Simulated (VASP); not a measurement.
# NbN (I4/mmm) in VASP: further runs

Runs on NbN. Level: PBE. Tasks: single point.

All numbers are computed with VASP 6.6.1; they aren't measurements. Logs are shortened: lines on timing, memory, paths and dates and some standing lists are left out, and cuts for length are marked.

## Step 1: The crystal as given

Symmetry: I4/mmm, No. 139, tetragonal system. The conventional cell has a = 3.087 Å, b = 3.087 Å, c = 4.447 Å, α = 90.00°, β = 90.00°, γ = 90.00°. N (site symmetry 4/mmm) has 6 Nb at 2.18 to 2.22 Å as nearest neighbours. Around Nb (site symmetry 4/mmm) lie 6 N at 2.18 to 2.22 Å.

The cell was built by a generator and needn't be a form met in nature.

## Step 2: Single point, PBE

INCAR

```
SYSTEM = NbN
  ALGO = Normal
  EDIFF = 1E-6
  ENCUT = 520
  GGA = PE
  ISIF = 2
  ISMEAR = -1
  LASPH = .True.
  LCHARG = .False.
  LREAL = .False.
  LWAVE = .False.
  NBANDS = 26
  NELM = 60
  PREC = Accurate
  SIGMA = 0.1
```

KPOINTS

```
k-points
0
Gamma
  12 12 7
  0 0 0
```

POSCAR

```
NbN
1.0
    3.0870000000      0.0000000000      0.0000000000
    0.0000000000      3.0870000000      0.0000000000
    0.0000000000      0.0000000000      4.4467416091
N Nb
2 2
Direct
    0.0000000000      0.0000000000      0.0000000000
    0.5000000000      0.5000000000      0.5000000000
    0.5000000000      0.5000000000      0.0000000000
    0.0000000000      0.0000000000      0.5000000000
```

Potentials or basis: VASP PAW PBE potentials, release 64 (N, Nb_sv).

Started as:

```sh
cat potpaw_PBE.64/N/POTCAR potpaw_PBE.64/Nb_sv/POTCAR > POTCAR
mpirun -np 1 vasp_std > vasp.out
```

OUTCAR:

```text
SYSTEM = NbN
   EDIFF = 1E-6
   ENCUT = 520
   GGA = PE
   ISIF = 2
   ISMEAR = -1
   LASPH = .True.
   LREAL = .False.
   NELM = 60
   PREC = Accurate

 ion  position               nearest neighbor table
   1  0.000  0.000  0.000-   3 2.18   3 2.18   3 2.18   3 2.18   4 2.22   4 2.22
   2  0.500  0.500  0.500-   4 2.18   4 2.18   4 2.18   4 2.18   3 2.22   3 2.22
   3  0.500  0.500  0.000-   1 2.18   1 2.18   1 2.18   1 2.18   2 2.22   2 2.22
   4  0.000  0.000  0.500-   2 2.18   2 2.18   2 2.18   2 2.18   1 2.22   1 2.22

  LATTYP: Found a simple tetragonal cell.
 ALAT       =     3.0870000000
 C/A-ratio  =     1.4404734723

  Lattice vectors:

 A1 = (   3.0870000000,   0.0000000000,   0.0000000000)
 A2 = (   0.0000000000,   3.0870000000,   0.0000000000)
 A3 = (   0.0000000000,   0.0000000000,   4.4467416091)

Analysis of symmetry for initial positions (statically):
=====================================================================
 Subroutine PRICEL returns following result:

  LATTYP: Found a body centered tetragonal cell.
 ALAT       =     3.0870000000
 C/A-ratio  =     1.4404734723

  Lattice vectors:

 A1 = (   1.5435000000,  -1.5435000000,  -2.2233708045)
 A2 = (  -1.5435000000,   1.5435000000,  -2.2233708046)
 A3 = (   1.5435000000,   1.5435000000,   2.2233708046)

   2 primitive cells build up your supercell.

 Routine SETGRP: Setting up the symmetry group for a
 simple tetragonal supercell.

 Subroutine GETGRP returns: Found 16 space group operations
 (whereof 16 operations were pure point group operations)
 out of a pool of 16 trial point group operations.

The static configuration has the point symmetry D_4h.

Analysis of symmetry for dynamics (positions and initial velocities):
=====================================================================
 Subroutine PRICEL returns following result:

  LATTYP: Found a body centered tetragonal cell.
 ALAT       =     3.0870000000
 C/A-ratio  =     1.4404734723

  Lattice vectors:

 A1 = (   1.5435000000,  -1.5435000000,  -2.2233708045)
 A2 = (  -1.5435000000,   1.5435000000,  -2.2233708046)
 A3 = (   1.5435000000,   1.5435000000,   2.2233708046)

   2 primitive cells build up your supercell.

 Routine SETGRP: Setting up the symmetry group for a
 simple tetragonal supercell.

 Subroutine GETGRP returns: Found 16 space group operations
 (whereof 16 operations were pure point group operations)
 out of a pool of 16 trial point group operations.

The dynamic configuration has the point symmetry D_4h.

 Subroutine INISYM returns: Found 16 space group operations
 (whereof 16 operations are pure point group operations),
 and found     2 'primitive' translations

----------------------------------------------------------------------------------------

                                     Primitive cell

  volume of cell :      21.1878

  direct lattice vectors                    reciprocal lattice vectors
     1.543500000 -1.543500000 -2.223370805     0.323939099  0.000000000 -0.224883766
    -1.543500000  1.543500000 -2.223370805     0.000000000  0.323939099 -0.224883766
     1.543500000  1.543500000  2.223370805     0.323939099  0.323939099  0.000000000

  length of vectors
     3.115792393  3.115792393  3.115792393     0.394346609  0.394346609  0.458119068

  position of ions in fractional coordinates (direct lattice)
     0.000000000  0.000000000  0.000000000
     0.500000000  0.500000000  0.000000000

  ion indices of the primitive-cell ions
   primitive index   ion index
                 1           1
                 2           4

----------------------------------------------------------------------------------------

 KPOINTS: k-points

Automatic generation of k-mesh.
 Grid dimensions read from file:
 generate k-points for:   12   12    7

 Generating k-lattice:

  Cartesian coordinates                     Fractional coordinates (reciprocal lattice)
     0.026994925  0.000000000  0.000000000     0.083333333  0.000000000  0.000000000
     0.000000000  0.026994925  0.000000000     0.000000000  0.083333333  0.000000000
     0.000000000  0.000000000  0.032126252     0.000000000  0.000000000  0.142857143

  Length of vectors
     0.026994925  0.026994925  0.032126252

  Shift w.r.t. Gamma in fractional coordinates (k-lattice)
     0.000000000  0.000000000  0.000000000

 Subroutine IBZKPT returns following result:
 ===========================================

 Found    112 irreducible k-points:

 Following reciprocal coordinates:
            Coordinates               Weight
  0.000000  0.000000  0.000000      1.000000
  0.083333  0.000000  0.000000      4.000000
  0.166667  0.000000  0.000000      4.000000
  0.250000  0.000000  0.000000      4.000000
  0.333333  0.000000  0.000000      4.000000
  0.416667  0.000000  0.000000      4.000000
[... 16 lines left out ...]
  0.333333  0.333333  0.000000      4.000000
  0.416667  0.333333  0.000000      8.000000
 [... further k-points ...]
   k-points           NKPTS =    112   k-points in BZ     NKDIM =    112   number of bands    NBANDS=     26
   number of dos      NEDOS =    301   number of ions     NIONS =      4
   total plane-waves  NPLWV =  20736
   dimension x,y,z NGX =    24 NGY =   24 NGZ =   36
   dimension x,y,z NGXF=    48 NGYF=   48 NGZF=   72
   ions per type =               2   2
   NGX,Y,Z   is equivalent  to a cutoff of  12.92, 12.92, 13.46 a.u.
   NGXF,Y,Z  is equivalent  to a cutoff of  25.85, 25.85, 26.92 a.u.
 SYSTEM =  NbN
   PREC   = accura    normal or accurate (medium, high low for compatibility)
   ISTART =      0    job   : 0-new  1-cont  2-samecut
   ICHARG =      2    charge: 1-file 2-atom 10-const
   ISPIN  =      1    spin polarized calculation?
   LNONCOLLINEAR =      F non collinear calculations
   LSORBIT =      F    spin-orbit coupling
   LASPH  =      T    aspherical Exc in radial PAW
   ENCUT  =  520.0 eV  38.22 Ry    6.18 a.u.   5.74  5.74  8.27*2*pi/ulx,y,z
   NELM   =     60;   NELMIN=  2; NELMDL= -5     # of ELM steps
   EDIFF  = 0.1E-05   stopping-criterion for ELM
   LREAL  =      F    real-space projection
   EDIFFG = 0.1E-04   stopping-criterion for IOM
   NSW    =      0    number of steps for IOM
   IBRION =     -1    ionic relax: 0-MD 1-quasi-New 2-CG
   NFREE  =      0    steps in history (QN), initial steepest desc. (CG)
   ISIF   =      2    stress and relaxation
   ISYM   =      2    0-nonsym 1-usesym 2-fastsym
   POTIM  = 0.5000    time-step for ionic-motion
   TEBEG  =    0.0;   TEEND  =   0.0 temperature during run
   PSTRESS=    0.0 pullay stress
   NELECT =      36.0000    total number of electrons
   NUPDOWN=      -1.0000    fix difference up-down
   EMIN   =  10.00;   EMAX   =-10.00  energy-range for DOS
   EFERMI =   0.00;   METHOD = LEGACY
   ISMEAR =    -1;   SIGMA  =   0.10  broadening in eV -4-tet -1-fermi 0-gaus
   EFERMI_NEDOS =   21; number of points for ismear=-14 and -15
   IALGO  =     38    algorithm
   IMIX   =      4    mixing-type and parameters
     AMIX     =   0.40;   BMIX     =  1.00
     AMIX_MAG =   1.60;   BMIX_MAG =  1.00
  volume/ion in A,a.u.               =      10.59        71.49
  Fermi-wavevector in a.u.,A,eV,Ry     =   1.550496  2.930012 32.708915  2.404037
  Thomas-Fermi vector in A             =   2.655151
   LORBIT       =      0    0 simple, 1 ext, 2 COOP (PROOUT), +10 PAW based schemes
   GGA     = PE    functional components
   LHFCALC =     F    Hartree Fock is set to
   AEXX    =    0.0000 exact exchange contribution
   IVDW    =     0    specifies the selected vdW correction
   LEPSILON=     F    determine dielectric tensor
   LRPA    =     F    only Hartree local field effects (RPA)
 non-spin polarized calculation
  energy-cutoff  :      520.00
  volume of cell :       42.38
 maximum number of plane-waves:      1154
 NGX is ok and might be reduce to    24
   NGX = 11   NGY = 11   NGZ = 17

 number of electron      35.9999999 magnetization

 Free energy of the ion-electron system (eV)
  ---------------------------------------------------
  ext. energy  EPLUGINS =         0.00000000
  ---------------------------------------------------
  free energy    TOTEN  =       -41.07933785 eV

  energy without entropy =      -41.01948799  energy(sigma->0) =      -41.04941292

 E-fermi :  13.9969     XC(G=0): -13.3822

 val. band max:       13.9935889126   @ k =   0.2500   0.0833   0.0000
 cond. band min:      13.9994464635   @ k =   0.2500   0.2500   0.0000
 fundamental gap:      0.0058575509
 Fermi energy:        13.9969068978

 k-point     1 :       0.0000    0.0000    0.0000
  band No.  band energies     occupation
      1     -42.3952      2.00000
      2     -42.2220      2.00000
      3     -18.9169      2.00000
      4     -18.3659      2.00000
      5     -18.3659      2.00000
      6     -18.0502      2.00000
[... 18 lines left out ...]
     25      16.8061      0.00000
     26      17.2681      0.00000

 k-point     2 :       0.0833    0.0000    0.0000
  band No.  band energies     occupation
      1     -42.3890      2.00000
      2     -42.2216      2.00000
      3     -18.8992      2.00000
      4     -18.4034      2.00000
      5     -18.3552      2.00000
      6     -18.0958      2.00000
[... 18 lines left out ...]
     25      16.7413      0.00000
     26      17.5828      0.00000

 k-point     3 :       0.1667    0.0000    0.0000
  band No.  band energies     occupation
      1     -42.3715      2.00000
      2     -42.2212      2.00000
      3     -18.8479      2.00000
      4     -18.5035      2.00000
      5     -18.3250      2.00000
      6     -18.2320      2.00000
[... 572 lines left out ...]
 k-point    23 :       0.3333    0.3333    0.0000
  band No.  band energies     occupation
      1     -42.2575      2.00000
      2     -42.2136      2.00000
      3     -18.7873      2.00000
      4     -18.7434      2.00000
      5     -18.5171      2.00000
      6     -18.4365      2.00000
[... 18 lines left out ...]
     25      17.7374      0.00000
     26      18.5940      0.00000

 k-point    24 :       0.4167    0.3333    0.0000
  band No.  band energies     occupation
      1     -42.2380      2.00000
      2     -42.2153      2.00000
      3     -18.8433      2.00000
      4     -18.8217      2.00000
      5     -18.4541      2.00000
      6     -18.4163      2.00000
[... 18 lines left out ...]
     25      18.1182      0.00000
     26      18.5706      0.00000

 [... further k-points ...]

------------------------ aborting loop because EDIFF is reached ----------------------------------------

  FORCE on cell =-STRESS in cart. coord.  units (eV):
  Direction    XX          YY          ZZ          XY          YZ          ZX
  --------------------------------------------------------------------------------------
  -------------------------------------------------------------------------------------
  Total        2.4884334      2.4884334     -0.1477662      0.0000000     -0.0000000      0.0000000
  in kB       94.0852309     94.0852309     -5.5868967      0.0000000     -0.0000000      0.0000000
  external PRESSURE =      60.8611884 kB  Pullay stress =       0.0000000 kB

 VOLUME and BASIS-vectors are now :
 -----------------------------------------------------------------------------
  energy-cutoff  :      520.00
  volume of cell :       42.38
      direct lattice vectors                 reciprocal lattice vectors
     3.087000000  0.000000000  0.000000000     0.323939099  0.000000000  0.000000000
     0.000000000  3.087000000  0.000000000     0.000000000  0.323939099  0.000000000
     0.000000000  0.000000000  4.446741609     0.000000000  0.000000000  0.224883766

 POSITION                                       TOTAL-FORCE (eV/Angst)
 -----------------------------------------------------------------------------------
      0.00000      0.00000      0.00000        -0.000000     -0.000000      0.000000
      1.54350      1.54350      2.22337         0.000000      0.000000      0.000000
      1.54350      1.54350      0.00000        -0.000000     -0.000000     -0.000000
      0.00000      0.00000      2.22337        -0.000000     -0.000000      0.000000
 -----------------------------------------------------------------------------------
    total drift:                                0.000000     -0.000000     -0.000000

  FREE ENERGIE OF THE ION-ELECTRON SYSTEM (eV)
  ---------------------------------------------------
  free  energy   TOTEN  =       -41.0793378479 eV

  energy  without entropy=      -41.0194879945  energy(sigma->0) =      -41.04941292
```

Run time: 54 s. Hardware: 1 thread of Intel Xeon Platinum 8488C (Sapphire Rapids), shared host; peak memory 0.22 GiB.

What came out:

- Free energy: -41.0793 eV
- Pressure: 6.1 GPa
- Band gap on the k mesh: none (metal or under the smearing width)

## Step 3: Single point, PBE

This run uses another cell than the first one, of 10.62 Å³/atom, 1.003 times its volume.

INCAR

```
SYSTEM = NbN
PREC     = Accurate       ! precision mode
ENCUT    = 520            ! plane-wave cutoff, eV
EDIFF    = 1E-6           ! SCF threshold, eV
ISMEAR   = -1             ! smearing method
SIGMA    = 0.1            ! smearing width, eV
LREAL    = .False.        ! projectors in reciprocal space
LASPH    = .True.         ! aspherical terms in the spheres
NELM     = 80             ! most SCF steps
ALGO     = Normal         ! electronic algorithm
ISIF     = 2              ! what is computed and relaxed
LWAVE    = .False.        ! write WAVECAR
LCHARG   = .False.        ! write CHGCAR
GGA      = PE             ! functional
NBANDS   = 26             ! bands
```

KPOINTS

```
Automatic mesh
0
Gamma
  12 12 7
  0 0 0
```

Changes to POSCAR since step 2:

```diff
@@ -4,3 +4,3 @@
     0.0000000000      3.0870000000      0.0000000000
-    0.0000000000      0.0000000000      4.4467416091
+    0.0000000000      0.0000000000      4.4580259131
 N Nb
```

Potentials or basis: VASP PAW PBE potentials, release 64 (N, Nb_sv).

Started as:

```sh
cat potpaw_PBE.64/N/POTCAR potpaw_PBE.64/Nb_sv/POTCAR > POTCAR
mpirun -np 1 vasp_std > vasp.out
```

OUTCAR:

```text
SYSTEM = NbN
   PREC = Accurate
   ENCUT = 520
   EDIFF = 1E-6
   ISMEAR = -1
   LREAL = .False.
   LASPH = .True.
   NELM = 80
   ISIF = 2
   GGA = PE

 ion  position               nearest neighbor table
   1  0.000  0.000  0.000-   3 2.18   3 2.18   3 2.18   3 2.18   4 2.23   4 2.23
   2  0.500  0.500  0.500-   4 2.18   4 2.18   4 2.18   4 2.18   3 2.23   3 2.23
   3  0.500  0.500  0.000-   1 2.18   1 2.18   1 2.18   1 2.18   2 2.23   2 2.23
   4  0.000  0.000  0.500-   2 2.18   2 2.18   2 2.18   2 2.18   1 2.23   1 2.23

  LATTYP: Found a simple tetragonal cell.
 ALAT       =     3.0870000000
 C/A-ratio  =     1.4441288996

  Lattice vectors:

 A1 = (   3.0870000000,   0.0000000000,   0.0000000000)
 A2 = (   0.0000000000,   3.0870000000,   0.0000000000)
 A3 = (   0.0000000000,   0.0000000000,   4.4580259131)

Analysis of symmetry for initial positions (statically):
=====================================================================
 Subroutine PRICEL returns following result:

  LATTYP: Found a body centered tetragonal cell.
 ALAT       =     3.0870000000
 C/A-ratio  =     1.4441288996

  Lattice vectors:

[... 187 lines left out ...]
 E-fermi :  13.9574     XC(G=0): -13.3677

 val. band max:       13.9564259722   @ k =   0.2500   0.2500   0.0000
 cond. band min:      13.9717348987   @ k =   0.2500   0.2500   0.0000
 fundamental gap:      0.0153089265
 Fermi energy:        13.9574285249

 k-point     1 :       0.0000    0.0000    0.0000
  band No.  band energies     occupation
      1     -42.4369      2.00000
      2     -42.2667      2.00000
      3     -18.9533      2.00000
      4     -18.4047      2.00000
      5     -18.4047      2.00000
      6     -18.0953      2.00000
[... 685 lines left out ...]
     25      18.0628      0.00000
     26      18.5274      0.00000

 [... further k-points ...]

------------------------ aborting loop because EDIFF is reached ----------------------------------------

  FORCE on cell =-STRESS in cart. coord.  units (eV):
  Direction    XX          YY          ZZ          XY          YZ          ZX
  --------------------------------------------------------------------------------------
  -------------------------------------------------------------------------------------
  Total        2.4030119      2.4030119     -0.5721955      0.0000000     -0.0000000      0.0000000
  in kB       90.6255497     90.6255497    -21.5793909      0.0000000     -0.0000000      0.0000000
  external PRESSURE =      53.2239028 kB  Pullay stress =       0.0000000 kB

 VOLUME and BASIS-vectors are now :
 -----------------------------------------------------------------------------
  energy-cutoff  :      520.00
  volume of cell :       42.48
      direct lattice vectors                 reciprocal lattice vectors
     3.087000000  0.000000000  0.000000000     0.323939099  0.000000000  0.000000000
     0.000000000  3.087000000  0.000000000     0.000000000  0.323939099  0.000000000
     0.000000000  0.000000000  4.458025913     0.000000000  0.000000000  0.224314533

 POSITION                                       TOTAL-FORCE (eV/Angst)
 -----------------------------------------------------------------------------------
      0.00000      0.00000      0.00000        -0.000000     -0.000000     -0.000000
      1.54350      1.54350      2.22901        -0.000000     -0.000000     -0.000000
      1.54350      1.54350      0.00000         0.000000      0.000000      0.000000
      0.00000      0.00000      2.22901        -0.000000     -0.000000     -0.000000
 -----------------------------------------------------------------------------------
    total drift:                                0.000000     -0.000000     -0.000000

  FREE ENERGIE OF THE ION-ELECTRON SYSTEM (eV)
  ---------------------------------------------------
  free  energy   TOTEN  =       -41.0785106237 eV

  energy  without entropy=      -41.0185823213  energy(sigma->0) =      -41.04854647
```

OSZICAR:

```text
N       E                     dE             d eps       ncg     rms          rms(c)
DAV:   1     0.398759898079E+03    0.39876E+03   -0.20115E+04  5824   0.148E+03
DAV:   2    -0.138859216318E+02   -0.41265E+03   -0.40033E+03  6600   0.561E+02
DAV:   3    -0.459335193074E+02   -0.32048E+02   -0.31254E+02 10240   0.126E+02
DAV:   4    -0.479082547010E+02   -0.19747E+01   -0.19629E+01  8830   0.258E+01
DAV:   5    -0.479850310802E+02   -0.76776E-01   -0.76632E-01  9884   0.479E+00    0.181E+01
DAV:   6    -0.413075685512E+02    0.66775E+01   -0.30592E+01  8698   0.385E+01    0.614E+00
DAV:   7    -0.411056264102E+02    0.20194E+00   -0.22737E+00 10104   0.112E+01    0.398E+00
DAV:   8    -0.410793072309E+02    0.26319E-01   -0.26794E-01  7844   0.367E+00    0.593E-01
DAV:   9    -0.410780905446E+02    0.12167E-02   -0.38407E-02 10394   0.132E+00    0.502E-01
DAV:  10    -0.410786424869E+02   -0.55194E-03   -0.47443E-03  8080   0.674E-01    0.157E-01
DAV:  11    -0.410785118735E+02    0.13061E-03   -0.88444E-04  8572   0.276E-01    0.484E-02
DAV:  12    -0.410785112745E+02    0.59891E-06   -0.27403E-05  8226   0.453E-02    0.543E-03
DAV:  13    -0.410785106237E+02    0.65080E-06   -0.60467E-06  7462   0.285E-02
   1 F= -.41078511E+02 E0= -.41048546E+02  d E =-.599283E-01
```

It took 61 s on 1 thread of Intel Xeon Platinum 8488C (Sapphire Rapids), shared host; peak memory 0.22 GiB.

What came out:

```yaml
Free_energy: -41.0785 eV
Pressure: 5.3 GPa
Band_gap_on_the_k_mesh: none (metal or under the smearing width)
```

Levels at points of the mesh, in eV from the Fermi level:
```
           k point  band 16  band 17  band 18  band 19  band 20  band 21
(0.00, 0.00, 0.00)    -3.30    -3.30    -2.14    -1.91    -1.91    -0.29
(0.50, 0.00, 0.00)    -6.09     0.28     0.28     0.84     0.84     1.47
(0.50, 0.50, 0.00)    -4.07    -3.97    -3.97     1.60     1.60     2.69
```
